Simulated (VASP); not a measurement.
```yaml
crystal:
  lattice:
    - [0.00000, 2.75183, 2.75183]
    - [2.75183, 0.00000, 2.75183]
    - [2.75183, 2.75183, 0.00000]
  atoms:
    - { symbol: Mg, position: [0.00000, 0.00000, 0.00000] }
    - { symbol: Se, position: [0.50000, 0.50000, 0.50000] }
```

Computed with PBE GGA, VASP's PBE PAW potentials (set 64) (plane waves; VASP). Settings: 480 eV cut-off, 8×8×8 Γ-centred mesh, Gaussian smearing of 0.050 eV, potentials Mg Se.

Each row applies one change to this cell, which was relaxed at other settings and keeps the small stress of the first row; at a fixed cut-off the stress holds a Pulay part, so it need not integrate to ΔE exactly. Stress is in GPa, positive when the cell is compressed; gaps are those on the k-mesh, and 0.00 means metallic.

```
change                                    ΔE (meV/atom)    σxx    σyy    σzz  largest shear component, with its sign (GPa)  largest force (eV/Å)  gap (eV)
----------------------------------------  -------------  -----  -----  -----  --------------------------------------------  --------------------  --------
none                                                0.0   0.03   0.03   0.03                                          0.00                 0.000      1.75
uniaxial strain of +0.5 % along x                   0.2  -0.53  -0.14  -0.14                                          0.00                 0.000      1.72
biaxial strain of -2.0 % in the xz plane            8.5   3.44   1.45   3.44                                          0.00                 0.000      1.73
isotropic strain of +1.5 %                          7.5  -2.47  -2.47  -2.47                                          0.00                 0.000      1.68
shear strain γ_xy = -1.0 %                          0.3   0.03   0.03   0.02                                          0.43                 0.000      1.70
atom 2 (Se) moved by 0.075 Å along z                3.0  -0.01  -0.01   0.50                                          0.00                 0.161      1.76
isotropic strain of +3.0 %                         29.0  -4.49  -4.49  -4.49                                          0.00                 0.000      1.60
atom 2 (Se) moved by 0.025 Å along z                0.3   0.02   0.02   0.08                                          0.00                 0.052      1.75
atom 1 (Mg) moved by -0.100 Å along y               5.3  -0.03   0.86  -0.03                                          0.00                 0.221      1.76
```

Failed runs are left out, and for metals the shear rows, which the mesh's noise covers.

The compound is MgSe in the rock salt structure.
